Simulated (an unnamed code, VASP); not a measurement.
# In3GaN4 (ordered alloy, x = 0.25, built in the cubic cell of 8 atoms (invented)) in two plane-wave programs, part 2 of 2

Aim: how closely do two programs agree when they are given the same cell, functional and k mesh? The cell is generated by rule, not measured, and may not be a known phase. The cell is taken from a series of runs on this material, whose earlier steps may have relaxed, scaled, displaced or heated it; both programs get it as it stands.

VASP 6.6.1 and the unnamed code.

So far: The starting structure; the unnamed code: relaxation of cell and atoms, r2SCAN.

## (3) VASP: relaxation of cell and atoms, r2SCAN

Level of this step: r2SCAN; plane waves and PAW (Ga_d, In_d, N); invented cell (VASP).

The same cell, functional, mesh and smearing now go to VASP, with its own data sets.

Lines of VASP's logs that name or quote its potential files are left out.

Input file INCAR:

```
SYSTEM = In3GaN4
PREC = Accurate
ENCUT = 660
EDIFF = 1E-07
NELM = 120
ISMEAR = 0
SIGMA = 0.01
LREAL = .FALSE.
ALGO = Normal
METAGGA = R2SCAN
LASPH = .TRUE.
NBANDS = 44
LORBIT = 11
LWAVE = .FALSE.
LCHARG = .FALSE.
ISIF = 3
IBRION = 2
NSW = 80
EDIFFG = -0.005
GGA_COMPAT = .FALSE.
NELMIN = 4
EFERMI = MIDGAP
LMIXTAU = .TRUE.
KPAR = 2
```

Input file POSCAR:

```
In3GaN4
1.0
    4.8703920000      0.0000000000      0.0000000000
    0.0000000000      4.8703920000      0.0000000000
    0.0000000000      0.0000000000      4.8703920000
Ga In N
1 3 4
Direct
    0.0000000000      0.0000000000      0.0000000000
    0.0000000000      0.5000000000      0.5000000000
    0.5000000000      0.0000000000      0.5000000000
    0.5000000000      0.5000000000      0.0000000000
    0.2343008530      0.2343008530      0.2343008530
    0.2343008530      0.7656993523      0.7656993523
    0.7656993523      0.2343008530      0.7656993523
    0.7656993523      0.7656993523      0.2343008530
```

Input file KPOINTS:

```
Automatic mesh
0
Gamma
6 6 6
0 0 0
```

PAW data sets: Ga_d, In_d and N (PBE family, release 64).

Run with:

```console
> mpirun -np 2 vasp_std
```

Numbers of over 12 decimals in the logs are rounded to 6 here.

Output:

```text
[banner, memory and clock lines left out]
running    2 mpi-ranks, on    1 nodes
 distrk:  each k-point on    1 cores,    2 groups
 distr:  one band on    1 cores,    1 groups

 POSCAR found type information on POSCAR GaInN
 POSCAR found :  3 types and       8 ions
|                                                                             |
|               ----> ADVICE to this user running VASP <----                  |
|                                                                             |
|     You enforced a specific xc type in the INCAR file but a different       |
|     [... a line on the potential file left out ...]
|     I HOPE YOU KNOW WHAT YOU ARE DOING!                                     |
|                                                                             |

 LDA part: xc-table for (None), standard interpolation
 POSCAR, INCAR and KPOINTS ok, starting setup
 FFT: planning ... GRIDC
 FFT: planning ... GRID_SOFT
 FFT: planning ... GRID
 WAVECAR not read
 entering main loop
       N       E                     dE             d eps       ncg     rms          rms(c)
DAV:   1     0.832932378930E+03    0.83293E+03   -0.40499E+04  1884   0.294E+03
DAV:   2     0.483856872483E+02   -0.78455E+03   -0.76209E+03  1760   0.691E+02
DAV:   3    -0.124137885208E+03   -0.17252E+03   -0.16776E+03  2004   0.277E+02
DAV:   4    -0.140889196940E+03   -0.16751E+02   -0.16601E+02  2328   0.820E+01
DAV:   5    -0.141296753843E+03   -0.40756E+00   -0.40584E+00  2312   0.151E+01    0.219E+01
DAV:   6    -0.119512421092E+03    0.21784E+02   -0.31287E+01  2808   0.783E+01    0.158E+01
DAV:   7    -0.116067525063E+03    0.34449E+01   -0.50225E+00  1872   0.156E+01    0.431E+00
DAV:   8    -0.117043836849E+03   -0.97631E+00   -0.12337E+00  2192   0.103E+01    0.317E+00
DAV:   9    -0.116372501626E+03    0.67134E+00   -0.11542E+00  2116   0.103E+01    0.150E+00
DAV:  10    -0.117326226049E+03   -0.95372E+00   -0.61778E-01  2136   0.711E+00    0.508E-01
DAV:  11    -0.117350749019E+03   -0.24523E-01   -0.27406E-02  2288   0.144E+00    0.659E-01
DAV:  12    -0.117356432357E+03   -0.56833E-02   -0.22940E-03  2420   0.508E-01    0.550E-01
DAV:  13    -0.117369309596E+03   -0.12877E-01   -0.20574E-03  2424   0.656E-01    0.135E-01
DAV:  14    -0.117380883092E+03   -0.11573E-01   -0.52182E-03  1816   0.577E-01    0.162E-01
DAV:  15    -0.117380747241E+03    0.13585E-03   -0.13529E-03  2040   0.258E-01    0.115E-01
DAV:  16    -0.117380704239E+03    0.43002E-04   -0.74697E-05  2680   0.747E-02    0.898E-02
DAV:  17    -0.117381121364E+03   -0.41713E-03   -0.10883E-04  1856   0.827E-02    0.607E-02
DAV:  18    -0.117381313940E+03   -0.19258E-03   -0.83351E-05  1912   0.855E-02    0.452E-03
DAV:  19    -0.117381313129E+03    0.81095E-06   -0.49745E-06  2224   0.228E-02    0.686E-03
DAV:  20    -0.117381314775E+03   -0.16463E-05   -0.80696E-07  1896   0.178E-02    0.500E-03
DAV:  21    -0.117381311593E+03    0.31820E-05   -0.13905E-06  2224   0.341E-02    0.358E-03
DAV:  22    -0.117381315080E+03   -0.34862E-05   -0.16403E-06  2004   0.211E-02    0.172E-03
DAV:  23    -0.117381315075E+03    0.42619E-08   -0.12172E-07  1284   0.750E-03
   1 F= -.11738132E+03 E0= -.11738132E+03  d E =-.117381E+03
[...]
2 F= -.11738133E+03 E0= -.11738133E+03  d E =-.126249E-04
[...]
3 F= -.11738237E+03 E0= -.11738237E+03  d E =-.105165E-02
[...]
4 F= -.11738237E+03 E0= -.11738237E+03  d E =-.105126E-02
 curvature:  -0.26 expect dE=-0.114E-04 dE for cont linesearch -0.287E-07
 ZBRENT: accuracy reached
 trial: gam= 0.01537 g(F)=  0.426E-04 g(S)=  0.150E-05 ort =-0.218E-04 (trialstep = 0.903E+00)
 search vector abs. value=  0.445E-04
 bond charge predicted
       N       E                     dE             d eps       ncg     rms          rms(c)
DAV:   1    -0.117382380361E+03   -0.14050E-04   -0.69713E-03  1896   0.371E-01    0.289E-02
DAV:   2    -0.117382387310E+03   -0.69492E-05   -0.16259E-04  2472   0.154E-01    0.659E-03
DAV:   3    -0.117382385843E+03    0.14666E-05   -0.11650E-05  2296   0.314E-02    0.470E-03
DAV:   4    -0.117382383899E+03    0.19439E-05   -0.43527E-06  1860   0.218E-02    0.161E-03
DAV:   5    -0.117382383931E+03   -0.31606E-07   -0.16391E-06  1568   0.210E-02    0.948E-04
DAV:   6    -0.117382384037E+03   -0.10631E-06   -0.30837E-07  1756   0.603E-03    0.586E-04
DAV:   7    -0.117382384054E+03   -0.16941E-07   -0.39632E-08  1040   0.211E-03
   5 F= -.11738238E+03 E0= -.11738238E+03  d E =-.177234E-04
 trial-energy change:   -0.000018  1 .order   -0.000023   -0.000040   -0.000006
 step:   1.0521(harm=  1.0521)  dis= 0.00044  next Energy=  -117.382389 (dE=-0.230E-04)
 reached required accuracy - stopping structural energy minimisation
```

OUTCAR, selected parts (step 3):

```text
ion  position               nearest neighbor table
   1  0.000  0.000  0.000-   6 1.98   7 1.98   8 1.98   5 1.98   3 3.44   4 3.44   2 3.44   2 3.44
                             3 3.44   2 3.44   4 3.44   2 3.44   3 3.44   4 3.44   3 3.44   4 3.44
   2  0.000  0.500  0.500-   5 2.16   7 2.16   8 2.16   6 2.16   3 3.44   4 3.44   1 3.44   1 3.44
                             4 3.44   1 3.44   3 3.44   1 3.44   3 3.44   4 3.44   4 3.44   3 3.44
   3  0.500  0.000  0.500-   5 2.16   6 2.16   8 2.16   7 2.16   2 3.44   4 3.44   1 3.44   1 3.44
                             4 3.44   2 3.44   4 3.44   4 3.44   1 3.44   2 3.44   1 3.44   2 3.44
   4  0.500  0.500  0.000-   5 2.16   6 2.16   7 2.16   8 2.16   2 3.44   3 3.44   1 3.44   2 3.44
                             3 3.44   1 3.44   3 3.44   3 3.44   1 3.44   2 3.44   2 3.44   1 3.44
   5  0.234  0.234  0.234-   1 1.98   2 2.16   3 2.16   4 2.16
   6  0.234  0.766  0.766-   1 1.98   3 2.16   4 2.16   2 2.16
   7  0.766  0.234  0.766-   1 1.98   2 2.16   4 2.16   3 2.16
   8  0.766  0.766  0.234-   1 1.98   2 2.16   3 2.16   4 2.16

  LATTYP: Found a simple cubic cell.
 ALAT       =     4.8703920000

 Subroutine GETGRP returns: Found 24 space group operations
 (whereof 24 operations were pure point group operations)

The static configuration has the point symmetry T_d .

 Found     20 irreducible k-points:

   k-points           NKPTS =     20   k-points in BZ     NKDIM =     20   number of bands    NBANDS=     44

   dimension x,y,z NGX =    42 NGY =   42 NGZ =   42
   dimension x,y,z NGXF=    84 NGYF=   84 NGZF=   84

   ENCUT  =  660.0 eV  48.51 Ry    6.96 a.u.  10.20 10.20 10.20*2*pi/ulx,y,z

   NELECT =      72.0000    total number of electrons

 k-points in reciprocal lattice and weights: Automatic mesh
   0.00000000  0.00000000  0.00000000       0.005
   0.16666667  0.00000000  0.00000000       0.028
   0.33333333  0.00000000  0.00000000       0.028
   0.50000000  0.00000000  0.00000000       0.014
   0.16666667  0.16666667  0.00000000       0.056
   0.33333333  0.16666667  0.00000000       0.111
   0.50000000  0.16666667  0.00000000       0.056
   0.33333333  0.33333333  0.00000000       0.056
   0.50000000  0.33333333  0.00000000       0.056
[...]
0.50000000  0.50000000  0.33333333       0.028
   0.50000000  0.50000000  0.50000000       0.005

 average (electrostatic) potential at core
       1 -67.4157       2 -99.0938       3 -99.0938       4 -99.0938       5 -64.0449
       6 -64.0449       7 -64.0449       8 -64.0449

 E-fermi :   6.1436

 k-point     1 :       0.0000    0.0000    0.0000
  band No.  band energies     occupation
    ...
     32       3.8287      2.00000
     33       3.8287      2.00000
     34       6.0031      2.00000
     35       6.0031      2.00000
     36       6.0031      2.00000
     37       6.2841      0.00000
     38       9.4751      0.00000
     39       9.4751      0.00000
     40       9.4751      0.00000
     41      12.4555      0.00000
    ...

 k-point     2 :       0.1667    0.0000    0.0000
  band No.  band energies     occupation
    ...
     32       3.8605      2.00000
     33       3.8605      2.00000
     34       4.9651      2.00000
     35       5.8562      2.00000
     36       5.8562      2.00000
     37       7.3943      0.00000
     38       9.5803      0.00000
     39       9.9440      0.00000
     40       9.9440      0.00000
     41      12.5579      0.00000
    ...

 k-point     3 :       0.3333    0.0000    0.0000
  band No.  band energies     occupation
    ...
     32       3.9139      2.00000
     33       4.1994      2.00000
     34       4.1994      2.00000
     35       5.4267      2.00000
     36       5.4267      2.00000
     37       8.5870      0.00000
     38       9.7409      0.00000
     39      11.0636      0.00000
     40      11.0636      0.00000
     41      12.7961      0.00000
    ...

  Total       -0.0017864     -0.0017864     -0.0017864      0.0000000      0.0000000      0.0000000
  in kB       -0.0246647     -0.0246647     -0.0246647      0.0000000      0.0000000      0.0000000
  external PRESSURE =      -0.0246647 kB  Pullay stress =       0.0000000 kB

  energy-cutoff  :      660.00
  volume of cell :      116.04
      direct lattice vectors                 reciprocal lattice vectors
     4.877616945  0.000000000  0.000000000     0.205018149 -0.000000000 -0.000000000
     0.000000000  4.877616945 -0.000000000    -0.000000000  0.205018149  0.000000000
     0.000000000 -0.000000000  4.877616945    -0.000000000  0.000000000  0.205018149

 POSITION                                       TOTAL-FORCE (eV/Angst)
 -----------------------------------------------------------------------------------
      0.00000      0.00000      0.00000        -0.000000     -0.000000     -0.000000
      0.00000      2.43881      2.43881        -0.000000     -0.000000     -0.000000
      2.43881     -0.00000      2.43881        -0.000000     -0.000000      0.000000
      2.43881      2.43881     -0.00000        -0.000000     -0.000000      0.000000
      1.14350      1.14350      1.14350         0.001217      0.001217      0.001217
      1.14350      3.73412      3.73412         0.001217     -0.001217     -0.001217
      3.73412      1.14350      3.73412        -0.001217      0.001217     -0.001217
      3.73412      3.73412      1.14350        -0.001217     -0.001217      0.001217
 -----------------------------------------------------------------------------------
    total drift:                               -0.001270     -0.001270     -0.001270

  FREE ENERGIE OF THE ION-ELECTRON SYSTEM (eV)
  ---------------------------------------------------
  free  energy   TOTEN  =      -117.3823840540 eV

  energy  without entropy=     -117.3823840540  energy(sigma->0) =     -117.38238405

 reached required accuracy - stopping structural energy minimisation

 total charge
# of ion       s       p       d       tot
------------------------------------------
    1        0.741   0.799  10.164  11.704
    2        0.757   0.814  10.005  11.576
    3        0.757   0.814  10.005  11.576
    4        0.757   0.814  10.005  11.576
    5        1.243   2.443   0.000   3.686
    6        1.243   2.443   0.000   3.686
    7        1.243   2.443   0.000   3.686
    8        1.243   2.443   0.000   3.686
--------------------------------------------------
tot          7.981  13.014  40.180  61.176

[... 3 further parts left out ...]
```

The run keeps the 24 symmetry operations of its start, so it cannot find a distortion of lower symmetry.

## (4) Differences

Known differences besides the potentials themselves: VASP keeps PBE cores, the unnamed code makes them for the functional; the cutoff is 500 eV in the unnamed code and 660 eV in VASP; the unnamed code adds a Pulay correction to the stress that steers its cell, VASP none. Total energies have different zeros and are not compared.

The two programs side by side:

| quantity | unnamed code | VASP | difference |
| --- | --- | --- | --- |
| volume (Å³) | 115.63 | 116.04 | -0.36 % |
| edge a after relaxation, in the typed setting (Å) | 4.872 | 4.878 | -0.12 % |

## (5) Results

```yaml
difference_in_volume_relaxation_of_cell_and_atoms_r2scan: -0.36 %
```

In words: The difference in volume is -0.36 % (relaxation of cell and atoms, r2SCAN), within the 1.2 % picked in this series as the mark of a large difference, as far as the stopping tolerances let one tell. 1 further pair of this series is not shown here. Such differences can come from data sets, numerical settings and the points named under the comparisons, not from the functional's error against experiment.

[Lines on the potential files, build, host, timing and source positions are cut from VASP's logs without a mark.]

[Logs are printed without paths, hosts, clocks, repeated set-up lines and the standing remarks that a program may print on its own settings, such as how far it seeks lower states.]

[Hosts, paths, dates, database ids (printed as entryN), source tags and the programs' standing remarks are cut or masked in the printed files.]

[VASP runs that did not converge can be left out without a line of their own.]
